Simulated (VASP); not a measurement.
Computed with r2SCAN meta-GGA, VASP's PBE PAW potentials (set 64) (plane waves; VASP 6.6.1).

Input for VASP

File KPOINTS:
```
Automatic mesh
0
Gamma
6 6 6
0 0 0
```

### INCAR
```
! general
SYSTEM =KBr
PREC   =Accurate
ENCUT  =480   ! plane-wave cut-off (eV)
LREAL  =.FALSE.
LASPH  =.TRUE.

! electronic loop
EDIFF  =1E-7   ! SCF stop (eV)
NELM   =100   ! most electronic steps
ALGO   =Normal
LMAXMIX=4
LMIXTAU=.TRUE.

! smearing
ISMEAR =0
SIGMA  =0.05   ! width (eV)

! functional
METAGGA=R2SCAN

! ions
ISIF   =2   ! forces and stress, cell fixed

! output
LWAVE  =.FALSE.
LCHARG =.FALSE.
```

POSCAR:
```
KBr
4.6713080
  0.0000000000   0.7071067876   0.7071067876
  0.7177133894   0.0000000000   0.7071067876
  0.7177133894   0.7071067876   0.0000000000
K Br
1 1
Cartesian
  0.7177133894   0.7071067876   1.4142135752
  0.7177133894   0.7071067876   0.7071067876
```

POTCAR, in this order: K_sv Br (PBE.64 set). Program: vasp_std.

What will the output report for the number of irreducible k-points (NKPTS), number of bands (NBANDS), largest plane-wave count, number of space-group operations, FFT grid (NGX, NGY, NGZ)?

```json
{
 "number of irreducible k-points (NKPTS)": "30",
 "number of bands (NBANDS)": "12",
 "largest_plane_wave_count": "1791",
 "number_of_space_group_operations": "16",
 "FFT grid (NGX, NGY, NGZ)": "36 × 36 × 36"
}
```

The compound is KBr in the rock salt structure. This cell was strained or had an atom moved on purpose.
